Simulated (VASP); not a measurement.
Level of theory: PBE GGA, VASP's PBE PAW potentials (set 64) (plane waves; VASP).

VASP ran on this input.

### KPOINTS
```
Automatic mesh
0
Gamma
1 1 1
0 0 0
```

**POSCAR**
```
BSi215
1
   16.4056120506     0.0000000000     0.0000000000
    0.0000000000    16.4056120506     0.0000000000
   -0.0000000000    -0.0000000000    16.4056120506
Si B
215 1
Direct
  0.6666670000   0.0000000000   0.0000000000
  0.7500000000   0.0833330000   0.0833330000
  0.8333330000   0.1666670000   0.0000000000
  0.9166670000   0.2500000000   0.0833330000
  0.8333330000   0.0000000000   0.1666670000
  0.9166670000   0.0833330000   0.2500000000
  0.3333330000   0.0000000000   0.0000000000
  0.4166670000   0.0833330000   0.0833330000
  0.5000000000   0.1666670000   0.0000000000
  0.5833330000   0.2500000000   0.0833330000
  0.6666670000   0.3333330000   0.0000000000
  0.7500000000   0.4166670000   0.0833330000
  0.8333330000   0.5000000000   0.0000000000
  0.9166670000   0.5833330000   0.0833330000
  0.5000000000   0.0000000000   0.1666670000
  0.5833330000   0.0833330000   0.2500000000
  0.6666670000   0.1666670000   0.1666670000
  0.7500000000   0.2500000000   0.2500000000
  0.8333330000   0.3333330000   0.1666670000
  0.9166670000   0.4166670000   0.2500000000
  0.6666670000   0.0000000000   0.3333330000
  0.7500000000   0.0833330000   0.4166670000
  0.8333330000   0.1666670000   0.3333330000
  0.9166670000   0.2500000000   0.4166670000
  0.8333330000   0.0000000000   0.5000000000
  0.9166670000   0.0833330000   0.5833330000
  0.0000000000   0.0000000000   0.0000000000
  0.0833330000   0.0833330000   0.0833330000
  0.1666670000   0.1666670000   0.0000000000
  0.2500000000   0.2500000000   0.0833330000
  0.3333330000   0.3333330000   0.0000000000
  0.4166670000   0.4166670000   0.0833330000
  0.5000000000   0.5000000000   0.0000000000
  0.5833330000   0.5833330000   0.0833330000
  0.6666670000   0.6666670000   0.0000000000
  0.7500000000   0.7500000000   0.0833330000
  0.8333330000   0.8333330000   0.0000000000
  0.9166670000   0.9166670000   0.0833330000
  0.1666670000   0.0000000000   0.1666670000
  0.2500000000   0.0833330000   0.2500000000
  0.3333330000   0.1666670000   0.1666670000
  0.4166670000   0.2500000000   0.2500000000
  0.5000000000   0.3333330000   0.1666670000
  0.5833330000   0.4166670000   0.2500000000
  0.6666670000   0.5000000000   0.1666670000
  0.7500000000   0.5833330000   0.2500000000
  0.8333330000   0.6666670000   0.1666670000
  0.9166670000   0.7500000000   0.2500000000
  0.3333330000   0.0000000000   0.3333330000
  0.4166670000   0.0833330000   0.4166670000
  0.5000000000   0.1666670000   0.3333330000
  0.5833330000   0.2500000000   0.4166670000
  0.6666670000   0.3333330000   0.3333330000
  0.7500000000   0.4166670000   0.4166670000
  0.8333330000   0.5000000000   0.3333330000
  0.9166670000   0.5833330000   0.4166670000
  0.5000000000   0.0000000000   0.5000000000
  0.5833330000   0.0833330000   0.5833330000
  0.6666670000   0.1666670000   0.5000000000
  0.7500000000   0.2500000000   0.5833330000
  0.8333330000   0.3333330000   0.5000000000
  0.9166670000   0.4166670000   0.5833330000
  0.6666670000   0.0000000000   0.6666670000
  0.7500000000   0.0833330000   0.7500000000
  0.8333330000   0.1666670000   0.6666670000
  0.9166670000   0.2500000000   0.7500000000
  0.8333330000   0.0000000000   0.8333330000
  0.9166670000   0.0833330000   0.9166670000
  0.0000000000   0.3333330000   0.0000000000
  0.0833330000   0.4166670000   0.0833330000
  0.1666670000   0.5000000000   0.0000000000
  0.2500000000   0.5833330000   0.0833330000
  0.3333330000   0.6666670000   0.0000000000
  0.4166670000   0.7500000000   0.0833330000
  0.5000000000   0.8333330000   0.0000000000
  0.5833330000   0.9166670000   0.0833330000
  0.0000000000   0.1666670000   0.1666670000
  0.0833330000   0.2500000000   0.2500000000
  0.1666670000   0.3333330000   0.1666670000
  0.2500000000   0.4166670000   0.2500000000
  0.3333330000   0.5000000000   0.1666670000
  0.4166670000   0.5833330000   0.2500000000
  0.5000000000   0.6666670000   0.1666670000
  0.5833330000   0.7500000000   0.2500000000
  0.6666670000   0.8333330000   0.1666670000
  0.7500000000   0.9166670000   0.2500000000
  0.0000000000   0.0000000000   0.3333330000
  0.0833330000   0.0833330000   0.4166670000
  0.1666670000   0.1666670000   0.3333330000
  0.2500000000   0.2500000000   0.4166670000
  0.3306840000   0.3324450000   0.3344750000
  0.4994440000   0.5023130000   0.3355420000
  0.5833330000   0.5833330000   0.4166670000
  0.6666670000   0.6666670000   0.3333330000
  0.7500000000   0.7500000000   0.4166670000
  0.8333330000   0.8333330000   0.3333330000
  0.9166670000   0.9166670000   0.4166670000
  0.1666670000   0.0000000000   0.5000000000
  0.2500000000   0.0833330000   0.5833330000
  0.3333330000   0.1666670000   0.5000000000
  0.4166670000   0.2500000000   0.5833330000
  0.4993880000   0.3337710000   0.4976650000
  0.5833330000   0.4166670000   0.5833330000
  0.6666670000   0.5000000000   0.5000000000
  0.7500000000   0.5833330000   0.5833330000
  0.8333330000   0.6666670000   0.5000000000
  0.9166670000   0.7500000000   0.5833330000
  0.3333330000   0.0000000000   0.6666670000
  0.4166670000   0.0833330000   0.7500000000
  0.5000000000   0.1666670000   0.6666670000
  0.5833330000   0.2500000000   0.7500000000
  0.6666670000   0.3333330000   0.6666670000
  0.7500000000   0.4166670000   0.7500000000
  0.8333330000   0.5000000000   0.6666670000
  0.9166670000   0.5833330000   0.7500000000
  0.5000000000   0.0000000000   0.8333330000
  0.5833330000   0.0833330000   0.9166670000
  0.6666670000   0.1666670000   0.8333330000
  0.7500000000   0.2500000000   0.9166670000
  0.8333330000   0.3333330000   0.8333330000
  0.9166670000   0.4166670000   0.9166670000
  0.0000000000   0.6666670000   0.0000000000
  0.0833330000   0.7500000000   0.0833330000
  0.1666670000   0.8333330000   0.0000000000
  0.2500000000   0.9166670000   0.0833330000
  0.0000000000   0.5000000000   0.1666670000
  0.0833330000   0.5833330000   0.2500000000
  0.1666670000   0.6666670000   0.1666670000
  0.2500000000   0.7500000000   0.2500000000
  0.3333330000   0.8333330000   0.1666670000
  0.4166670000   0.9166670000   0.2500000000
  0.0000000000   0.3333330000   0.3333330000
  0.0833330000   0.4166670000   0.4166670000
  0.1666670000   0.5000000000   0.3333330000
  0.2500000000   0.5833330000   0.4166670000
  0.3333330000   0.6666670000   0.3333330000
  0.4166670000   0.7500000000   0.4166670000
  0.5000000000   0.8333330000   0.3333330000
  0.5833330000   0.9166670000   0.4166670000
  0.0000000000   0.1666670000   0.5000000000
  0.0833330000   0.2500000000   0.5833330000
  0.1666670000   0.3333330000   0.5000000000
  0.2500000000   0.4166670000   0.5833330000
  0.3361800000   0.5020570000   0.4983570000
  0.4166670000   0.5833330000   0.5833330000
  0.5000000000   0.6666670000   0.5000000000
  0.5833330000   0.7500000000   0.5833330000
  0.6666670000   0.8333330000   0.5000000000
  0.7500000000   0.9166670000   0.5833330000
  0.0000000000   0.0000000000   0.6666670000
  0.0833330000   0.0833330000   0.7500000000
  0.1666670000   0.1666670000   0.6666670000
  0.2500000000   0.2500000000   0.7500000000
  0.3333330000   0.3333330000   0.6666670000
  0.4166670000   0.4166670000   0.7500000000
  0.5000000000   0.5000000000   0.6666670000
  0.5833330000   0.5833330000   0.7500000000
  0.6666670000   0.6666670000   0.6666670000
  0.7500000000   0.7500000000   0.7500000000
  0.8333330000   0.8333330000   0.6666670000
  0.9166670000   0.9166670000   0.7500000000
  0.1666670000   0.0000000000   0.8333330000
  0.2500000000   0.0833330000   0.9166670000
  0.3333330000   0.1666670000   0.8333330000
  0.4166670000   0.2500000000   0.9166670000
  0.5000000000   0.3333330000   0.8333330000
  0.5833330000   0.4166670000   0.9166670000
  0.6666670000   0.5000000000   0.8333330000
  0.7500000000   0.5833330000   0.9166670000
  0.8333330000   0.6666670000   0.8333330000
  0.9166670000   0.7500000000   0.9166670000
  0.0000000000   0.8333330000   0.1666670000
  0.0833330000   0.9166670000   0.2500000000
  0.0000000000   0.6666670000   0.3333330000
  0.0833330000   0.7500000000   0.4166670000
  0.1666670000   0.8333330000   0.3333330000
  0.2500000000   0.9166670000   0.4166670000
  0.0000000000   0.5000000000   0.5000000000
  0.0833330000   0.5833330000   0.5833330000
  0.1666670000   0.6666670000   0.5000000000
  0.2500000000   0.7500000000   0.5833330000
  0.3333330000   0.8333330000   0.5000000000
  0.4166670000   0.9166670000   0.5833330000
  0.0000000000   0.3333330000   0.6666670000
  0.0833330000   0.4166670000   0.7500000000
  0.1666670000   0.5000000000   0.6666670000
  0.2500000000   0.5833330000   0.7500000000
  0.3333330000   0.6666670000   0.6666670000
  0.4166670000   0.7500000000   0.7500000000
  0.5000000000   0.8333330000   0.6666670000
  0.5833330000   0.9166670000   0.7500000000
  0.0000000000   0.1666670000   0.8333330000
  0.0833330000   0.2500000000   0.9166670000
  0.1666670000   0.3333330000   0.8333330000
  0.2500000000   0.4166670000   0.9166670000
  0.3333330000   0.5000000000   0.8333330000
  0.4166670000   0.5833330000   0.9166670000
  0.5000000000   0.6666670000   0.8333330000
  0.5833330000   0.7500000000   0.9166670000
  0.6666670000   0.8333330000   0.8333330000
  0.7500000000   0.9166670000   0.9166670000
  0.0000000000   0.8333330000   0.5000000000
  0.0833330000   0.9166670000   0.5833330000
  0.0000000000   0.6666670000   0.6666670000
  0.0833330000   0.7500000000   0.7500000000
  0.1666670000   0.8333330000   0.6666670000
  0.2500000000   0.9166670000   0.7500000000
  0.0000000000   0.5000000000   0.8333330000
  0.0833330000   0.5833330000   0.9166670000
  0.1666670000   0.6666670000   0.8333330000
  0.2500000000   0.7500000000   0.9166670000
  0.3333330000   0.8333330000   0.8333330000
  0.4166670000   0.9166670000   0.9166670000
  0.0000000000   0.8333330000   0.8333330000
  0.0833330000   0.9166670000   0.9166670000
  0.4151020000   0.4158320000   0.4171410000
```

### INCAR
```
SIGMA  =  0.05
ISYM  =  0
ALGO  =  Fast   ! Davidson, then RMM-DIIS
IBRION  =  2   ! conjugate gradients
LASPH  =  .True.   ! aspherical one-centre terms
MAGMOM  =  216*0.0046
NELM  =  100
GGA  =  PE
LWAVE  =  .True.
ENCUT  =  400   ! plane-wave cut-off (eV)
NELMIN  =  4
ISMEAR  =  0   ! Gaussian
PREC  =  Normal
NSW  =  50
ISPIN  =  2
LORBIT  =  10
LREAL  =  Auto   ! projection in real space or not
EDIFF  =  1E-5   ! SCF stop (eV)
NUPDOWN  =  1
EDIFFG  =  -0.03   ! ionic stop
LCHARG  =  .False.
ISIF  =  2   ! forces and stress, cell fixed
SYSTEM  =  BSi215
```

POTCAR, in this order: Si B (PBE.64 set). Program: vasp_gam.

Question: What will the output report for the largest plane-wave count and the FFT grid (NGX, NGY, NGZ)?

Answer: 
| Property | Result |
|---|---|
| largest plane-wave count | 40135 |
| FFT grid (NGX, NGY, NGZ) | 80 × 80 × 80 |

The cell is a supercell with a defect, built from Si (diamond): B_Si.
